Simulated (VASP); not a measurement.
These are PBE GGA, VASP's PBE PAW potentials (set 64) (plane waves; VASP 6.6.1) values and carry that method's errors.

A VASP calculation is set up with these files.

**KPOINTS**
```
Automatic mesh
0
Gamma
8 8 8
0 0 0
```

**INCAR**
```
SYSTEM = Rb
PREC = Accurate; ENCUT = 400; LREAL = F
LASPH = T
EDIFF = 1E-6; NELM = 100; ALGO = Normal
IMIX = 1; AMIX = 0.2; BMIX = 3.0
LMAXMIX = 4
ISMEAR = 1; SIGMA = 0.1
GGA = PE
ISIF = 2
LWAVE = F; LCHARG = F
```

File POSCAR:
```
Rb
1
   -2.8073410000     2.8831920000     2.7872310000
    2.8073410000    -2.8831920000     2.7872310000
    2.8073410000     2.8831920000    -2.7872310000
Rb
1
Direct
  0.0000000000   0.0000000000   0.0000000000
```

POTCAR, in this order: Rb_sv (PBE.64 set). Program: vasp_std.

The resulting files:

File OSZICAR:
```
       N       E                     dE             d eps       ncg     rms          rms(c)
DAV:   1     0.410030459315E+02    0.41003E+02   -0.29354E+03  1520   0.661E+02
DAV:   2     0.126537586651E+01   -0.39738E+02   -0.39206E+02  1680   0.131E+02
DAV:   3    -0.872427417781E+00   -0.21378E+01   -0.21269E+01  2048   0.343E+01
DAV:   4    -0.927860605094E+00   -0.55433E-01   -0.55317E-01  2512   0.482E+00
DAV:   5    -0.928188414946E+00   -0.32781E-03   -0.32781E-03  2336   0.277E-01    0.119E+00
DAV:   6    -0.928515483450E+00   -0.32707E-03   -0.77937E-05  2528   0.759E-02    0.946E-01
DAV:   7    -0.928751670905E+00   -0.23619E-03   -0.35573E-05  2144   0.559E-02    0.756E-01
DAV:   8    -0.928927681740E+00   -0.17601E-03   -0.30597E-05  2200   0.482E-02    0.605E-01
DAV:   9    -0.929061470796E+00   -0.13379E-03   -0.26690E-05  2008   0.424E-02    0.486E-01
DAV:  10    -0.929165311593E+00   -0.10384E-03   -0.23560E-05  1984   0.377E-02    0.393E-01
DAV:  11    -0.929247651057E+00   -0.82339E-04   -0.21119E-05  1976   0.336E-02    0.320E-01
DAV:  12    -0.929314274524E+00   -0.66623E-04   -0.18509E-05  1928   0.303E-02    0.263E-01
DAV:  13    -0.929369166520E+00   -0.54892E-04   -0.16615E-05  1944   0.281E-02    0.217E-01
DAV:  14    -0.929415162383E+00   -0.45996E-04   -0.14725E-05  1896   0.258E-02    0.182E-01
DAV:  15    -0.929454227376E+00   -0.39065E-04   -0.12959E-05  1936   0.240E-02    0.155E-01
DAV:  16    -0.929487770603E+00   -0.33543E-04   -0.11513E-05  1928   0.226E-02    0.134E-01
DAV:  17    -0.929516856945E+00   -0.29086E-04   -0.10198E-05  1952   0.210E-02    0.117E-01
DAV:  18    -0.929542247433E+00   -0.25390E-04   -0.88983E-06  1992   0.199E-02    0.104E-01
DAV:  19    -0.929564544091E+00   -0.22297E-04   -0.79537E-06  1920   0.185E-02    0.932E-02
DAV:  20    -0.929584219194E+00   -0.19675E-04   -0.69158E-06  1952   0.175E-02    0.849E-02
DAV:  21    -0.929601638257E+00   -0.17419E-04   -0.61577E-06  1928   0.164E-02    0.779E-02
DAV:  22    -0.929617111128E+00   -0.15473E-04   -0.53368E-06  1848   0.155E-02    0.722E-02
DAV:  23    -0.929630887330E+00   -0.13776E-04   -0.48411E-06  1840   0.146E-02    0.673E-02
DAV:  24    -0.929643184760E+00   -0.12297E-04   -0.41675E-06  1792   0.138E-02    0.631E-02
DAV:  25    -0.929654178043E+00   -0.10993E-04   -0.37455E-06  1816   0.129E-02    0.592E-02
DAV:  26    -0.929664026140E+00   -0.98481E-05   -0.32572E-06  1688   0.122E-02    0.559E-02
DAV:  27    -0.929672855601E+00   -0.88295E-05   -0.29210E-06  1704   0.115E-02    0.528E-02
DAV:  28    -0.929680788014E+00   -0.79324E-05   -0.25833E-06  1600   0.109E-02    0.500E-02
DAV:  29    -0.929687921525E+00   -0.71335E-05   -0.22942E-06  1488   0.102E-02    0.473E-02
DAV:  30    -0.929694342030E+00   -0.64205E-05   -0.20697E-06  1504   0.976E-03    0.449E-02
DAV:  31    -0.929700126651E+00   -0.57846E-05   -0.18122E-06  1216   0.916E-03    0.426E-02
DAV:  32    -0.929705345076E+00   -0.52184E-05   -0.17292E-06  1368   0.877E-03    0.404E-02
DAV:  33    -0.929710063289E+00   -0.47182E-05   -0.14696E-06  1200   0.829E-03    0.384E-02
DAV:  34    -0.929714327526E+00   -0.42642E-05   -0.13611E-06  1328   0.779E-03    0.365E-02
DAV:  35    -0.929718187020E+00   -0.38595E-05   -0.11358E-06  1032   0.731E-03    0.347E-02
DAV:  36    -0.929721679561E+00   -0.34925E-05   -0.11135E-06  1208   0.701E-03    0.329E-02
DAV:  37    -0.929724850044E+00   -0.31705E-05   -0.90930E-07   936   0.650E-03    0.313E-02
DAV:  38    -0.929727720540E+00   -0.28705E-05   -0.86866E-07  1016   0.624E-03    0.298E-02
DAV:  39    -0.929730329888E+00   -0.26093E-05   -0.73887E-07   920   0.580E-03    0.283E-02
DAV:  40    -0.929732697372E+00   -0.23675E-05   -0.67878E-07   976   0.552E-03    0.269E-02
DAV:  41    -0.929734847694E+00   -0.21503E-05   -0.59962E-07   912   0.523E-03    0.256E-02
DAV:  42    -0.929736799634E+00   -0.19519E-05   -0.53744E-07   824   0.497E-03    0.243E-02
DAV:  43    -0.929738574580E+00   -0.17749E-05   -0.49019E-07   864   0.470E-03    0.231E-02
DAV:  44    -0.929740189826E+00   -0.16152E-05   -0.43084E-07   832   0.442E-03    0.220E-02
DAV:  45    -0.929741658418E+00   -0.14686E-05   -0.39127E-07   832   0.423E-03    0.209E-02
DAV:  46    -0.929742994681E+00   -0.13363E-05   -0.35126E-07   816   0.399E-03    0.199E-02
DAV:  47    -0.929744210756E+00   -0.12161E-05   -0.31847E-07   832   0.380E-03    0.189E-02
DAV:  48    -0.929745318014E+00   -0.11073E-05   -0.28686E-07   856   0.360E-03    0.179E-02
DAV:  49    -0.929746326293E+00   -0.10083E-05   -0.25791E-07   824   0.343E-03    0.171E-02
DAV:  50    -0.929747244709E+00   -0.91842E-06   -0.23289E-07   808   0.325E-03
   1 F= -.92974724E+00 E0= -.92928689E+00  d E =-.138108E-02
```

OUTCAR:
```
------------------------ aborting loop because EDIFF is reached ----------------------------------------
  FORCE on cell =-STRESS in cart. coord.  units (eV):
  Direction    XX          YY          ZZ          XY          YZ          ZX
  --------------------------------------------------------------------------------------
  Total       -0.0429672     -0.0076187     -0.0435033      0.0000000      0.0000000      0.0000000
  in kB       -0.7628627     -0.1352667     -0.7723804      0.0000000      0.0000000      0.0000000
  external PRESSURE =      -0.5568366 kB  Pullay stress =       0.0000000 kB
  volume of cell :       90.24
      direct lattice vectors                 reciprocal lattice vectors
    -2.807341000  2.883192000  2.787231000     0.000000000  0.173418905  0.179389509
     2.807341000 -2.883192000  2.787231000     0.178104477  0.000000000  0.179389509
     2.807341000  2.883192000 -2.787231000     0.178104477  0.173418905  0.000000000
 POSITION                                       TOTAL-FORCE (eV/Angst)
 -----------------------------------------------------------------------------------
      0.00000      0.00000      0.00000         0.000000      0.000000      0.000000
 -----------------------------------------------------------------------------------
    total drift:                                0.000000      0.000000     -0.000000
  FREE ENERGIE OF THE ION-ELECTRON SYSTEM (eV)
  ---------------------------------------------------
  free  energy   TOTEN  =        -0.9297472447 eV

  energy  without entropy=       -0.9283661697  energy(sigma->0) =       -0.92928689
```
(Selected blocks of OUTCAR.)

The compound is Rb in the bcc structure. The cell was not relaxed at this level, and the lattice is strained from cubic to body-centred orthorhombic. The run is one of a series of settings (AMIX = 0.2, BMIX = 3.0, IMIX = 1 against the base run), some of them coarse on purpose.
